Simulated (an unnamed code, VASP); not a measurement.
# Cross-check of Si27BC26 (B_C) between VASP and the unnamed code, part 2 of 2

Wanted: the spread between two codes on one cell, functional and k mesh. Of the first pair: The structure shown is the start of the unnamed-code relaxation below; VASP solves that cell, so the two are compared at the walk's first step.

VASP 6.6.1 and the unnamed code.

So far. Step 3 (VASP: single point, r2SCAN, start cell, pair 1): The run ends at a pressure of 5.74 GPa, with forces up to 2.4 eV/Å.

### Step 5. The unnamed code: relaxation, r2SCAN

This run makes the geometry at which the two programs are then compared.

The structure compared here is the end of the unnamed-code relaxation.

This is the run of step 2 again, met here at its other cell.

### Step 6. VASP: single point, r2SCAN, relaxed atoms in a fixed cell, pair 2

The same cell, functional and mesh now go to VASP, with its own data sets.

INCAR reads:

```
SYSTEM = Si27BC26
PREC = Accurate
ENCUT = 580
EDIFF = 1E-06
NELM = 120
ISMEAR = 0
SIGMA = 0.01
LREAL = Auto
ALGO = Normal
METAGGA = R2SCAN
LASPH = .TRUE.
NELECT = 216
NBANDS = 152
LORBIT = 11
LWAVE = .FALSE.
LCHARG = .FALSE.
ISIF = 2
ISYM = 0
GGA_COMPAT = .FALSE.
EFERMI = MIDGAP
LMIXTAU = .TRUE.
KPAR = 4
```

POSCAR reads:

```
Si27BC26
1.0
    0.0000000000      6.5348887200      6.5348887200
    6.5348887200      0.0000000000      6.5348887200
    6.5348887200      6.5348887200      0.0000000000
Si C B
27 26 1
Direct
    0.0000959501      0.0003301095      0.9999492856
    0.9995052391      0.9997471890      0.3335805030
    0.0000960661      0.0003479158      0.6660187311
    0.9994998460      0.3339804639      0.9993531814
    0.9995185545      0.3339694091      0.3335767230
    0.0003623177      0.3343231408      0.6658512243
    0.0000962829      0.6664130621      0.9999496184
    0.0003692430      0.6662435270      0.3339235715
    0.0003558261      0.6662602016      0.6658494456
    0.3337271675      0.9997471890      0.9993585746
    0.3337245245      0.9997613125      0.3335778599
    0.3340761786      0.0006163166      0.6658562686
    0.3337233875      0.3339694091      0.9993718900
    0.3327948943      0.3330508742      0.3326482297
    0.3327196745      0.3329834095      0.6680292356
    0.3340702360      0.6662435270      0.0002225785
    0.3327191305      0.6684320373      0.3325724660
    0.3340582052      0.6662499748      0.6658401160
    0.6661653956      0.0003479158      0.9999494015
    0.6660029331      0.0006163166      0.3339295141
    0.6660066885      0.0006001398      0.6658600240
    0.6659978888      0.3343231408      0.0002156532
    0.6681759002      0.3329834095      0.3325730100
    0.6659889697      0.3343062418      0.6658423052
    0.6659961102      0.6662602016      0.0002091615
    0.6659867805      0.6662499748      0.3339115406
    0.6665958093      0.6668538163      0.6664491448
    0.0833857956      0.0836377156      0.0832391310
    0.0833853606      0.0836327251      0.4162071387
    0.0833750889      0.0836325582      0.7497257490
    0.0833865868      0.4166108994      0.0832399222
    0.0813289143      0.4166277420      0.4162192400
    0.0812989914      0.4166196639      0.7523205774
    0.0833711810      0.7501379590      0.0832245164
    0.0813003218      0.7527146278      0.4162194535
    0.0833691744      0.7501295926      0.7497270110
    0.4163538033      0.0836327251      0.0832386960
    0.4163651316      0.0815782982      0.4162184670
    0.4163633132      0.0815449025      0.7523238173
    0.4163659045      0.4166277420      0.0811822498
    0.4163504486      0.4166004934      0.7522937102
    0.4163661180      0.7527146278      0.0811536572
    0.4163478892      0.7526823052      0.4162012247
    0.4165248062      0.7502292634      0.7498384085
    0.7498724136      0.0836325582      0.0832284244
    0.7524704819      0.0815449025      0.4162166487
    0.7498710579      0.0836271262      0.7497243934
    0.7524672420      0.4166196639      0.0811523268
    0.7524403747      0.4166004934      0.4162037840
    0.7499792895      0.4167853452      0.7498326250
    0.7498736756      0.7501295926      0.0832225099
    0.7499850731      0.7502292634      0.4163781417
    0.7499816036      0.7502371080      0.7498349390
    0.4166580120      0.4168850848      0.4165113475
```

KPOINTS reads:

```
Points of the shifted mesh
8
Reciprocal
 0.2500000000  0.2500000000  0.2500000000 1
 0.2500000000  0.2500000000  0.7500000000 1
 0.2500000000  0.7500000000  0.2500000000 1
 0.2500000000  0.7500000000  0.7500000000 1
 0.7500000000  0.2500000000  0.2500000000 1
 0.7500000000  0.2500000000  0.7500000000 1
 0.7500000000  0.7500000000  0.2500000000 1
 0.7500000000  0.7500000000  0.7500000000 1
```

The projector-augmented-wave data sets are Si, C and B (PBE family, release 64).

Command:

```sh
$ mpirun -np 8 vasp_std
```

Log:

```text
[banner, memory and clock lines left out]
running    8 mpi-ranks, on    1 nodes
[...]
[... a notice as in an earlier step ...]

 [... a notice as in an earlier step ...]

 LDA part: xc-table for (None), standard interpolation
 POSCAR, INCAR and KPOINTS ok, starting setup
[...]
entering main loop
       N       E                     dE             d eps       ncg     rms          rms(c)
DAV:   1     0.577135063264E+03    0.57714E+03   -0.10840E+05  2432   0.145E+03
DAV:   2    -0.515217619238E+03   -0.10924E+04   -0.10317E+04  3008   0.246E+02
DAV:   3    -0.588786035845E+03   -0.73568E+02   -0.72849E+02  2992   0.591E+01
DAV:   4    -0.590262276391E+03   -0.14762E+01   -0.14715E+01  3000   0.919E+00
DAV:   5    -0.590295400437E+03   -0.33124E-01   -0.33094E-01  2992   0.133E+00BRMIX: very serious problems
 the old and the new charge density differ
 old charge density:   215.00000 new  216.00000
BRMIX: very serious problems
 the old and the new charge density differ
 old charge density:   215.00000 new  216.00000
BRMIX: very serious problems
 the old and the new charge density differ
 old charge density:   215.00000 new  216.00000
BRMIX: very serious problems
 the old and the new charge density differ
 old charge density:   215.00000 new  216.00000
    0.479E+01
DAV:   6    -0.527960900374E+03    0.62335E+02   -0.14495E+02  2776   0.229E+01    0.271E+01
DAV:   7    -0.501015681822E+03    0.26945E+02   -0.10530E+01  2808   0.799E+00    0.109E+01
DAV:   8    -0.504906400733E+03   -0.38907E+01   -0.13309E+01  2848   0.870E+00    0.598E+00
DAV:   9    -0.506907740476E+03   -0.20013E+01   -0.32214E+00  2744   0.508E+00    0.203E+00
[...]
DAV:  23    -0.508412043351E+03   -0.27524E-04   -0.28901E-05  2880   0.132E-02    0.911E-03
DAV:  24    -0.508412045598E+03   -0.22464E-05   -0.29479E-06  2432   0.509E-03    0.715E-03
DAV:  25    -0.508412045316E+03    0.28134E-06   -0.27037E-07  1552   0.185E-03
   1 F= -.50841205E+03 E0= -.50841205E+03  d E =0.000000E+00
```

Parts of OUTCAR (step 6):

```text
  Total       17.2828412     17.2818718     17.2836042     -0.3978583     -0.3975009     -0.3952373
  in kB       49.6113605     49.6085778     49.6135508     -1.1420743     -1.1410485     -1.1345507
  external PRESSURE =      49.6111630 kB  Pullay stress =       0.0000000 kB

 POSITION                                       TOTAL-FORCE (eV/Angst)
 -----------------------------------------------------------------------------------
      6.53671      6.53518      0.00278        -0.001136     -0.003918     -0.001461
      8.71315      8.71157     13.06489        -0.002974     -0.004742     -0.002937
      4.35463      4.35299      0.00290         0.002635      0.001752     -0.004119
      8.71319     13.06228      8.71415        -0.003779     -0.002971     -0.001987
      4.36234      8.71163      8.71420         0.002218     -0.000600     -0.001377
      6.53603      4.35363      2.18713         0.000898      0.001267     -0.002814
     10.88949      6.53519      4.35556         0.003361     -0.003836      0.003935
      6.53598      2.18457      4.35624         0.001315     -0.004079      0.001096
      8.70519      4.35358      4.35626         0.002505     -0.000095     -0.001233
     13.06393      8.71157      8.71411        -0.002896     -0.004606     -0.002399
      8.71322      4.36075      8.71418        -0.001414      0.000765     -0.001725
      4.35532      6.53445      2.18718        -0.000137     -0.001624     -0.003703
      8.71324      8.71163      4.36330        -0.001298     -0.000824      0.001452
      4.35027      4.34860      4.35123        -0.002137     -0.002994     -0.001784
[...]
-----------------------------------------------------------------------------------
    total drift:                                0.004571      0.004858      0.005494

  FREE ENERGIE OF THE ION-ELECTRON SYSTEM (eV)
  ---------------------------------------------------
  free  energy   TOTEN  =      -508.4120453163 eV

  energy  without entropy=     -508.4120453163  energy(sigma->0) =     -508.41204532

[... 1 further part left out ...]
```

The run ends at a pressure of 4.96 GPa, with forces up to 0.0080 eV/Å.

### Step 7. Comparison

Both answers:

| quantity | unnamed code | VASP | difference |
| --- | --- | --- | --- |
| gap on the k mesh (eV) | 1.828 | 1.838 | -0.011 |

The largest component of a force difference here is 5 meV/Å. A gap on the mesh is an upper bound, since the band edges may lie between its points. The cell carries a charge of -1 e against a uniform background, so its pressure also hangs on how the neutralising background is counted, and in a defect's cell a gap may be the spacing between its levels.

### Step 8. Outcome

| Item | Value |
| --- | --- |
| r.m.s. force difference (single point, r2SCAN, start cell, pair 1) | 0.48 % of the r.m.s. force |
| difference in gap on the k mesh (single point, r2SCAN, relaxed atoms in a fixed cell, pair 2) | -0.011 eV |

The r.m.s. force difference is 0.48 % of the r.m.s. force (single point, r2SCAN, start cell, pair 1), within the 3 % picked in this series as the mark of a large difference. How closely two codes agree says nothing of how well the functional describes the real material.

[Lines on the potential files, build, host, timing and source positions are cut from VASP's logs without a mark.]

[Logs are printed without paths, hosts, clocks, repeated set-up lines and the standing remarks that a program may print on its own settings, such as how far it seeks lower states.]

[Hosts, paths, dates, database ids (printed as entryN), source tags and the programs' standing remarks are cut or masked in the printed files.]

[VASP runs that did not converge can be left out without a line of their own.]
